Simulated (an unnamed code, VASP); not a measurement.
# ZnSe (ZnSe, zinc blende at a = 5.63 A): VASP beside the unnamed code

Wanted: the spread between two codes on one cell, functional and k mesh. The cell is taken from a series of runs on this material, whose earlier steps may have relaxed, scaled, displaced or heated it; both programs get it as it stands.

Main program and level: unnamed code; plane waves, with VASP 6.6.1 beside it; LDA.

### 1. Set-up

It takes space group F-43m (No. 216, cubic). Conventional cell: a = 5.630 Å, b = 5.630 Å, c = 5.630 Å, α = 90.00°, β = 90.00°, γ = 90.00°. Zn has 4 Se at 2.44 Å nearest. Nearest to Se lie 4 Zn at 2.44 Å. Farther neighbours and most contacts between anions are not listed.

### 2. The unnamed code: single point, LDA

The unnamed code runs on its default PAW (the set named soft_2) files.

A single point takes one fixed geometry, so differences don't come from the geometry; what else differs is listed under the comparison.

Contents of input.yaml:

```yaml
crystal:
  lattice:
    - [5.63, 0.0, 0.0]
    - [0.0, 3.9810111781, 0.0]
    - [0.0, 0.0, 3.9810111781]
  atoms:
    - { symbol: Zn, position: [0.0, 0.0, 0.0] }
    - { symbol: Se, position: [0.25, 0.5, 0.0] }
    - { symbol: Zn, position: [0.5, 0.5, 0.5] }
    - { symbol: Se, position: [0.75, 0.0, 0.5] }
kpoints:
  mp_grid: { grid: [6, 8, 8] }
hamiltonian:
  xc: lda
scf:
  occupations: { method: fermi_dirac, width: 0.02 }
  convergence: { dr2_threshold: 1.0e-08 }
output:
  eigenvalues: true
checkpoint:
  write: az.b.run
  compress: false
  write_wavefunctions: false
```

On the command line:

```bash
$ dft run input.yaml --threads 4 --pin off --max-ram 16384MiB --backend cpu --events-out ev --progress --plain --runs-dir out
```

Numbers of over 12 decimals in the logs are rounded to 6 here.

Output:

```text
Engine: dft, aarch64-unknown-linux-gnu
Pseudopotentials: kind: paw
Pseudopotential: Zn, paw, valence charge 12, recommended cutoff 420 eV (normal), Zn.paw
Pseudopotential: Se, paw, valence charge 16, recommended cutoff 420 eV (normal), Se.paw
Functional definition: SPW92
  exchange = slater_x
  correlation = pw_c
Crystal: 4 atoms, lattice volume = 89.227 Å³
Basis set: ecut = 420 eV, 1739 PW (Γ)
Bands: 34, of which v1, the nominal top of the filled ones, is band 28 counted from 1 (27 counted from 0)
Symmetry: 16 space group operations
Space group: F-43m (ITA 216), of the structure as read, at distance tolerance 4.5e-5 Å
k-points: 60 of 384 (time reversal used)
Non-local potential: Zn, projectors of the file, l = 0: 2, l = 1: 2, l = 2: 3, l = 3: 1
Non-local potential: Se, projectors of the file, l = 0: 2, l = 1: 2, l = 2: 3, l = 3: 1
PAW form: soft (Blöchl's): semilocal exchange-correlation on the pseudo side does not see the compensation charge
PAW frozen core: Zn, regenerated for the run's functional, and the local potential with it (the file was generated under x = pbe(κ = 0.804, μ = 0.219515), c = pbe(β = 0.066725))
PAW frozen core: Se, regenerated for the run's functional, and the local potential with it (the file was generated under x = pbe(κ = 0.804, μ = 0.219515), c = pbe(β = 0.066725))
PAW one-centre angular grid: Zn, 590 points (default); XC on 64 Gauss nodes
PAW one-centre angular grid: Se, 590 points (default); XC on 64 Gauss nodes
Initial density: superposition of atomic densities (neutral atoms: chi_scale 0, normalization atom), corrected by the library's trained network
Initial wavefunctions: pseudopotential atomic-orbital guess
Functional: x = slater, c = lda
SCF iter   1: F=—  HF=-17261.685799 eV  |F-HF|=—  |Δ(HF+E_count)|=         —  Δρ=5.37e-3  dr2=1.49e-2  ethr=1.77e-3  ⟨swp⟩=6.0  Hψ=8860  notcnv=0
preconditioner: auto → Resta (q_TF=auto, 2.524 Å⁻¹)  ε∞=5.5  [insulator: Δε(μ)=1.076 eV  Ē_g=11.177 eV  σ=0.020 eV  W_gap=1.00  n_scr=28 (ndim 8)  ℏωp=23.6 eV  f_vac=0.112  D(μ)=0.00/eV (n_scr^D=0)  ε∞_Penn≈5.5]
SCF iter   2: F=—  HF=-17261.681776 eV  |F-HF|=—  |Δ(HF+E_count)|=   4.02e-3  Δρ=2.49e-3  dr2=4.60e-3  ethr=2.67e-5  ⟨swp⟩=2.0  Hψ=3726  notcnv=0  defer=114
SCF iter   3: F=—  HF=-17261.681173 eV  |F-HF|=—  |Δ(HF+E_count)|=   6.03e-4  Δρ=1.76e-3  dr2=1.33e-3  ethr=8.21e-6  ⟨swp⟩=2.0  Hψ=3132  notcnv=0  defer=54
automatic band count: iteration 3 solves 33 bands in place of 34: the levels show a gap, and the empty bands left out lie too high to hold charge; the band table lists the bands solved (type scf.n_extra_bands for more)
SCF iter   4: F=—  HF=-17261.680659 eV  |F-HF|=—  |Δ(HF+E_count)|=   5.14e-4  Δρ=3.06e-4  dr2=7.25e-5  ethr=2.38e-6  ⟨swp⟩=2.0  Hψ=2869  notcnv=0  defer=54
SCF iter   5: F=—  HF=-17261.680667 eV  |F-HF|=—  |Δ(HF+E_count)|=   8.63e-6  Δρ=9.74e-5  dr2=1.04e-5  ethr=1.29e-7  ⟨swp⟩=2.0  Hψ=3436  notcnv=0  defer=54
SCF iter   6: F=—  HF=-17261.680672 eV  |F-HF|=—  |Δ(HF+E_count)|=   4.83e-6  Δρ=2.45e-5  dr2=7.23e-7  ethr=1.86e-8  ⟨swp⟩=2.9  Hψ=3304  notcnv=0  defer=54
SCF iter   7: F=—  HF=-17261.680672 eV  |F-HF|=—  |Δ(HF+E_count)|=   4.02e-7  Δρ=8.88e-6  dr2=7.88e-8  ethr=1.29e-9  ⟨swp⟩=2.0  Hψ=3606  notcnv=0  defer=54
SCF iter   8: F=-17261.680672 eV  HF=-17261.680672 eV  |F-HF|=1.18e-9  |Δ(HF+E_count)|=   5.21e-8  Δρ=1.36e-6  dr2=1.86e-9  ethr=1.79e-11  ⟨swp⟩=5.0  Hψ=7295  notcnv=0
SCF 1 converged in 8 iterations: F = -17261.680672 eV  dr2 = 1.86e-9
  greatest PAW one-centre occupation: 1.000 electrons in one spin orbital (limit 2), on the Se atom at site 3 (counted from 0), in its partial waves of l = 2
SCF converged after 8 iterations
Free energy (F): -17261.680672 eV
Harris-Foulkes:  -17261.680672 eV  (|F-HF|=1.18e-9)
Internal energy: -17261.680672 eV  (E = F + TS)
E sigma→0 (E₀):  -17261.680672 eV
Fermi energy:    7.297823 eV
--- Per-component energies (eV) ---
  E_band       = -776.043597
  E_kinetic    = 502.540481
  E_local      = -8747.258077  (includes V_loc(G=0)·N_el)
  E_nonlocal   = 55.263201
  E_hartree    = 4043.560425
  E_xc         = -478.484973
  E_vxc        = -304.406753  (∫ρ·V_xc dr)
  E_paw        = -7166.619482  (= ΣΔE_a)
  E_vpaw       = -369.301748  (= ΣTr[D̂ρ^β])
  E_aug_tail   = -0.001886  (compensation charges beyond the density's cutoff)
  E_ewald      = -5478.229368
  E_core_change = 7.549007  (= ΣΔE_core)
  E_smearing   = -0.000000  (= −TS)
  E_closure    = 0.000000  (closes the sum)
  Σ components = -17261.680672   (vs F -17261.680672, Δ=0.00e0)
--- Band table (eV; the first three rows and the last of 60) ---
  k-point 0: bands = [... 24 lower, 4.4570, 6.7294, 6.7295, 6.7295, 7.8419, 9.5008, 10.0558, 12.4411, ... 1 higher]
  k-point 1: bands = [... 24 lower, 4.5641, 5.7160, 6.4771, 6.6811, 8.7239, 9.7907, 10.6627, 12.2518, ... 1 higher]
  k-point 2: bands = [... 24 lower, 4.3944, 4.8642, 5.7939, 6.5182, 9.7057, 10.1475, 12.1700, 12.2510, ... 1 higher]
  k-point 59: bands = [... 24 lower, 3.8482, 3.8482, 3.9393, 3.9393, 12.0781, 12.0781, 12.2676, 12.2676, ... 1 higher]
```

The job ended after 4.8 s (4 threads of Arm Neoverse V1, shared host; peak memory 0.42 GiB).

### 3. VASP: single point, LDA

The same cell, functional (in two slightly different forms), mesh and smearing now go to VASP, with its own data sets.

Lines of VASP's logs that name or quote its potential files are left out.

Contents of INCAR:

```
SYSTEM = ZnSe
PREC = Accurate
ENCUT = 400
EDIFF = 1E-06
NELM = 120
ISMEAR = -1
SIGMA = 0.02
LREAL = .FALSE.
ALGO = Normal
GGA = PW92
NBANDS = 24
LORBIT = 11
LWAVE = .FALSE.
LCHARG = .FALSE.
ISIF = 2
LASPH = .TRUE.
GGA_COMPAT = .FALSE.
EFERMI = MIDGAP
KPAR = 4
```

Contents of POSCAR:

```
ZnSe
1.0
    5.6300000000      0.0000000000      0.0000000000
    0.0000000000      3.9810111781      0.0000000000
    0.0000000000      0.0000000000      3.9810111781
Zn Se
2 2
Direct
    0.0000000000      0.0000000000      0.0000000000
    0.5000000000      0.5000000000      0.5000000000
    0.2500000000      0.5000000000      0.0000000000
    0.7500000000      0.0000000000      0.5000000000
```

Contents of KPOINTS:

```
Automatic mesh
0
Gamma
6 8 8
0 0 0
```

The projector-augmented-wave data sets are Zn and Se (LDA family, release 64).

On the command line:

```bash
$ mpirun -np 4 vasp_std
```

Output:

```text
[banner, memory and clock lines left out]
running    4 mpi-ranks, on    1 nodes
 distrk:  each k-point on    1 cores,    4 groups
 distr:  one band on    1 cores,    1 groups

 POSCAR found type information on POSCAR ZnSe
 POSCAR found :  2 types and       4 ions
|                                                                             |
|               ----> ADVICE to this user running VASP <----                  |
|                                                                             |
|     You enforced a specific xc type in the INCAR file but a different       |
|     [... a line on the potential file left out ...]
|     I HOPE YOU KNOW WHAT YOU ARE DOING!                                     |
|                                                                             |

 LDA part: xc-table for (Slater(with rela. corr.)+PW92), standard interpolation
 POSCAR, INCAR and KPOINTS ok, starting setup
 FFT: planning ... GRIDC
 FFT: planning ... GRID_SOFT
 FFT: planning ... GRID
 WAVECAR not read
 entering main loop
       N       E                     dE             d eps       ncg     rms          rms(c)
DAV:   1     0.203105515106E+03    0.20311E+03   -0.14936E+04  2880   0.145E+03
DAV:   2     0.122337529152E+01   -0.20188E+03   -0.19510E+03  3176   0.312E+02
DAV:   3    -0.150948073656E+02   -0.16318E+02   -0.16255E+02  3480   0.951E+01
DAV:   4    -0.153352417839E+02   -0.24043E+00   -0.24036E+00  3272   0.122E+01
DAV:   5    -0.153371541792E+02   -0.19124E-02   -0.19122E-02  3552   0.989E-01    0.703E+00
DAV:   6    -0.147585564202E+02    0.57860E+00   -0.14358E+00  3928   0.328E+01    0.530E+00
DAV:   7    -0.147288566250E+02    0.29700E-01   -0.77255E-01  3096   0.561E+00    0.203E+00
DAV:   8    -0.147214434655E+02    0.74132E-02   -0.15658E-02  3400   0.145E+00    0.591E-01
DAV:   9    -0.147201895120E+02    0.12540E-02   -0.47100E-03  3944   0.109E+00    0.104E-01
DAV:  10    -0.147201979064E+02   -0.83943E-05   -0.27089E-04  3600   0.253E-01    0.531E-02
DAV:  11    -0.147202116096E+02   -0.13703E-04   -0.57518E-05  3352   0.651E-02    0.683E-03
DAV:  12    -0.147202103005E+02    0.13091E-05   -0.13149E-05  3968   0.730E-02    0.269E-03
DAV:  13    -0.147202102961E+02    0.44306E-08   -0.12521E-06  1896   0.187E-02
   1 F= -.14720210E+02 E0= -.14720210E+02  d E =-.445938E-14
```

OUTCAR, selected parts (step 3):

```text
ion  position               nearest neighbor table
   1  0.000  0.000  0.000-   3 2.44   4 2.44   4 2.44   3 2.44
   2  0.500  0.500  0.500-   3 2.44   4 2.44   3 2.44   4 2.44
   3  0.250  0.500  0.000-   1 2.44   2 2.44   2 2.44   1 2.44
   4  0.750  0.000  0.500-   1 2.44   2 2.44   1 2.44   2 2.44

  LATTYP: Found a simple tetragonal cell.
 ALAT       =     3.9810111781
 C/A-ratio  =     1.4142135624

 Subroutine GETGRP returns: Found  8 space group operations
 (whereof  8 operations were pure point group operations)

The static configuration has the point symmetry D_2d.

 Found     60 irreducible k-points:

   k-points           NKPTS =     60   k-points in BZ     NKDIM =     60   number of bands    NBANDS=     24

   dimension x,y,z NGX =    40 NGY =   28 NGZ =   28
   dimension x,y,z NGXF=    80 NGYF=   56 NGZF=   56

   ENCUT  =  400.0 eV  29.40 Ry    5.42 a.u.   9.18  6.49  6.49*2*pi/ulx,y,z

   NELECT =      36.0000    total number of electrons

 k-points in reciprocal lattice and weights: Automatic mesh
   0.00000000  0.00000000  0.00000000       0.003
   0.16666667  0.00000000  0.00000000       0.005
   0.33333333  0.00000000  0.00000000       0.005
   0.50000000  0.00000000  0.00000000       0.003
   0.00000000  0.12500000  0.00000000       0.010
   0.16666667  0.12500000  0.00000000       0.021
   0.33333333  0.12500000  0.00000000       0.021
   0.50000000  0.12500000  0.00000000       0.010
   0.00000000  0.25000000  0.00000000       0.010
[...]
0.33333333  0.50000000  0.50000000       0.005
   0.50000000  0.50000000  0.50000000       0.003

 average (electrostatic) potential at core
       1 -38.0783       2 -38.0783       3 -62.0492       4 -62.0492

 E-fermi :   2.2627

 k-point     1 :       0.0000    0.0000    0.0000
  band No.  band energies     occupation
    ...
     14      -0.5873      2.00000
     15      -0.5873      2.00000
     16       1.6877      2.00000
     17       1.6878      2.00000
     18       1.6878      2.00000
     19       2.8375      0.00000
     20       4.4545      0.00000
     21       5.0136      0.00000
     22       7.3868      0.00000
     23       7.3868      0.00000
    ...

 k-point     2 :       0.1667    0.0000    0.0000
  band No.  band energies     occupation
    ...
     14      -0.4673      2.00000
     15      -0.4673      2.00000
     16       0.8629      2.00000
     17       1.4734      2.00000
     18       1.4734      2.00000
     19       3.7229      0.00000
     20       4.5707      0.00000
     21       5.1540      0.00000
     22       6.9831      0.00000
     23       7.7084      0.00000
    ...

 k-point     3 :       0.3333    0.0000    0.0000
  band No.  band energies     occupation
    ...
     14      -0.2553      2.00000
     15      -0.1267      2.00000
     16      -0.1267      2.00000
     17       0.9638      2.00000
     18       0.9638      2.00000
     19       4.9102      0.00000
     20       4.9149      0.00000
     21       5.4894      0.00000
     22       6.2062      0.00000
     23       8.5398      0.00000
    ...

  Total       -1.2180242     -1.2131453     -1.2131453     -0.0000000      0.0000000      0.0000000
  in kB      -21.8711342    -21.7835280    -21.7835280     -0.0000000      0.0000000      0.0000000
  external PRESSURE =     -21.8127300 kB  Pullay stress =       0.0000000 kB

  energy-cutoff  :      400.00
  volume of cell :       89.23
      direct lattice vectors                 reciprocal lattice vectors
     5.630000000  0.000000000  0.000000000     0.177619893  0.000000000  0.000000000
     0.000000000  3.981011178  0.000000000     0.000000000  0.251192462  0.000000000
     0.000000000  0.000000000  3.981011178     0.000000000  0.000000000  0.251192462

 POSITION                                       TOTAL-FORCE (eV/Angst)
 -----------------------------------------------------------------------------------
      0.00000      0.00000      0.00000        -0.000000     -0.000000     -0.000000
      2.81500      1.99051      1.99051        -0.000000      0.000000      0.000000
      1.40750      1.99051      0.00000         0.000000     -0.000000      0.000000
      4.22250      0.00000      1.99051         0.000000     -0.000000      0.000000
 -----------------------------------------------------------------------------------
    total drift:                                0.000002      0.000000     -0.000000

  FREE ENERGIE OF THE ION-ELECTRON SYSTEM (eV)
  ---------------------------------------------------
  free  energy   TOTEN  =       -14.7202102961 eV

  energy  without entropy=      -14.7202102961  energy(sigma->0) =      -14.72021030

 total charge
# of ion       s       p       d       tot
------------------------------------------
    1        0.551   0.470   9.785  10.806
    2        0.551   0.470   9.785  10.806
    3        1.442   2.423   0.032   3.896
    4        1.442   2.423   0.032   3.896
--------------------------------------------------
tot          3.985   5.785  19.634  29.404

[... 3 further parts left out ...]
```

The run ends at a pressure of -2.18 GPa.

### 4. Side by side

Known differences besides the potentials themselves: the data sets hold 56 valence electrons in the unnamed code (on its default PAW (the set named soft_2) files) and 36 in VASP; the cutoff is 420 eV in the unnamed code and 400 eV in VASP; VASP's log shows a relativistic correction to its local exchange, the unnamed code's none. Total energies have different zeros and are not compared.

Compared:

```
              quantity  unnamed  VASP  difference
gap on the k mesh (eV)   1.112  1.150      -0.037
```

A gap on the mesh is an upper bound, since the band edges may lie between its points.

### 5. What came out

| Quantity | Value |
| --- | --- |
| difference in gap on the k mesh (single point, LDA) | -0.037 eV |

The difference in gap on the k mesh is -0.037 eV (single point, LDA), within the 0.08 eV picked in this series as the mark of a large difference. The data sets hold unlike numbers of valence electrons (56 in the unnamed code and 36 in VASP), so part of the differences may come from the potentials. How closely two codes agree says nothing of how well the functional describes the real material.

[Lines on the potential files, build, host, timing and source positions are cut from VASP's logs without a mark.]

[Logs are printed without paths, hosts, clocks, repeated set-up lines and the standing remarks that a program may print on its own settings, such as how far it seeks lower states.]

[Hosts, paths, dates, database ids (printed as entryN), source tags and the programs' standing remarks are cut or masked in the printed files.]

[VASP runs that did not converge can be left out without a line of their own.]
